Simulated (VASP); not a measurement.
These are PBE GGA, VASP's PBE PAW potentials (set 64) (plane waves; VASP) values and carry that method's errors.

Input for VASP

### INCAR
```
DIPOL = 0.5 0.5 0.5
LORBIT = 11   ! lm-projected
NELMIN = 4
GGA = PE
PREC = Normal
NELM = 100   ! most electronic steps
LDIPOL = .True.
ISMEAR = 1   ! Methfessel-Paxton
ALGO = Normal
ENCUT = 400
SIGMA = 0.1
LASPH = .True.
LWAVE = .False.
SYSTEM = Be(001) slab
EDIFF = 1E-6
IDIPOL = 3
LCHARG = .False.
LREAL = .False.
LVHAR = .True.
```

File POSCAR:
```
Be(001) slab
1
    2.2668380689     0.0000000000     0.0000000000
   -1.1334190344     1.9631391810     0.0000000000
    0.0000000000     0.0000000000    29.1374670665
Be
8
Direct
  0.6666670000   0.3333330000   0.3453220422
  0.3333330000   0.6666670000   0.2823557447
  0.6666670000   0.3333330000   0.4691026261
  0.3333330000   0.6666670000   0.4072354766
  0.6666670000   0.3333330000   0.5927645234
  0.3333330000   0.6666670000   0.5308973739
  0.6666670000   0.3333330000   0.7176442553
  0.3333330000   0.6666670000   0.6546779578
```

KPOINTS:
```
Automatic mesh
0
Gamma
14 14 1
0 0 0
```

POTCAR, in this order: Be (PBE.64 set). Program: vasp_std. Read from the step before: WAVECAR.

The resulting files:

### OSZICAR
```
       N       E                     dE             d eps       ncg     rms          rms(c)
DAV:   1    -0.291512165636E+02   -0.29151E+02   -0.54502E-05   807   0.606E-02    0.804E-03
DAV:   2    -0.291512132359E+02    0.33277E-05   -0.12165E-04   782   0.977E-02    0.676E-03
DAV:   3    -0.291512012874E+02    0.11949E-04   -0.29574E-05   757   0.485E-02    0.880E-04
DAV:   4    -0.291512013718E+02   -0.84421E-07   -0.19832E-06   648   0.957E-03
   1 F= -.29151201E+02 E0= -.29150056E+02  d E =-.343681E-02
```

**OUTCAR**
```
------------------------ aborting loop because EDIFF is reached ----------------------------------------
  FORCE on cell =-STRESS in cart. coord.  units (eV):
  Direction    XX          YY          ZZ          XY          YZ          ZX
  --------------------------------------------------------------------------------------
  Total       -2.2286611     -2.2286608      0.0884163     -0.0000000      0.0000000     -0.0000000
  in kB      -27.5379267    -27.5379219      1.0924957     -0.0000000      0.0000000     -0.0000000
  external PRESSURE =     -17.9944510 kB  Pullay stress =       0.0000000 kB
  volume of cell :      129.67
      direct lattice vectors                 reciprocal lattice vectors
     2.266838069  0.000000000  0.000000000     0.441143112  0.254694117  0.000000000
    -1.133419034  1.963139181  0.000000000     0.000000000  0.509388234  0.000000000
     0.000000000  0.000000000 29.137467067     0.000000000  0.000000000  0.034320073
 POSITION                                       TOTAL-FORCE (eV/Angst)
 -----------------------------------------------------------------------------------
      1.13342      0.65438     10.06181         0.000000      0.000000     -0.009066
     -0.00000      1.30876      8.22713        -0.000000     -0.000000     -0.001868
      1.13342      0.65438     13.66846         0.000000     -0.000000      0.004856
     -0.00000      1.30876     11.86581         0.000000     -0.000000     -0.003685
      1.13342      0.65438     17.27166        -0.000000      0.000000      0.003685
     -0.00000      1.30876     15.46900         0.000000     -0.000000     -0.004856
      1.13342      0.65438     20.91034         0.000000     -0.000000      0.001868
     -0.00000      1.30876     19.07566        -0.000000     -0.000000      0.009066
 -----------------------------------------------------------------------------------
    total drift:                               -0.000000     -0.000000      0.000000
  FREE ENERGIE OF THE ION-ELECTRON SYSTEM (eV)
  ---------------------------------------------------
  free  energy   TOTEN  =       -29.1512013718 eV

  energy  without entropy=      -29.1477645660  energy(sigma->0) =      -29.15005577

 total charge

# of ion       s       p       d       tot
------------------------------------------
    1        0.413   0.732   0.000   1.145
    2        0.404   0.634   0.000   1.038
    3        0.406   0.751   0.000   1.158
    4        0.409   0.747   0.000   1.156
    5        0.409   0.747   0.000   1.156
    6        0.406   0.751   0.000   1.158
    7        0.404   0.634   0.000   1.038
    8        0.413   0.732   0.000   1.145
--------------------------------------------------
tot          3.266   5.728   0.000   8.994
```
(Selected blocks of OUTCAR.)

### OUTCAR
```
 val. band max:        0.5335331165   @ k =   0.3571   0.2857   0.0000

 cond. band min:       0.5458867509   @ k =   0.2857   0.0714   0.0000


 Fermi energy:         0.5447668555

 k-point     1 :       0.0000    0.0000    0.0000
  band No.  band energies     occupation
      1     -10.3980      2.00000
      2      -9.8113      2.00000
      3      -9.1082      2.00000
      4      -8.2487      2.00000
      5      -7.2000      2.00000
      6      -5.9659      2.00000
      7      -4.6858      2.00000
      8      -2.1677      2.00000
      9      -1.9773      2.00000
     10       2.6323      0.00000
     11       4.3517      0.00000
     12       5.3277      0.00000
     13       5.7673      0.00000

 k-point     2 :       0.0714   -0.0000    0.0000
  band No.  band energies     occupation
      1     -10.2509      2.00000
      2      -9.6636      2.00000
      3      -8.9596      2.00000
      4      -8.0986      2.00000
      5      -7.0475      2.00000
      6      -5.8087      2.00000
      7      -4.5165      2.00000
      8      -2.0061      2.00000
      9      -1.8027      2.00000
     10       2.7050      0.00000
     11       4.4627      0.00000
     12       5.4966      0.00000
     13       5.9448      0.00000

 k-point     3 :       0.1429    0.0000    0.0000
  band No.  band energies     occupation
      1      -9.8094      2.00000
      2      -9.2208      2.00000
      3      -8.5145      2.00000
      4      -7.6497      2.00000
      5      -6.5924      2.00000
      6      -5.3411      2.00000
      7      -4.0136      2.00000
      8      -1.5299      2.00000
      9      -1.2808      2.00000
     10       2.9115      0.00000
     11       4.7697      0.00000
     12       5.9857      0.00000
     13       6.4783      0.00000

 k-point     4 :       0.2143   -0.0000    0.0000
  band No.  band energies     occupation
      1      -9.0736      2.00000
      2      -8.4839      2.00000
      3      -7.7754      2.00000
...
```

The cell is a thin slab with vacuum, built from Be (hcp): (001) face.
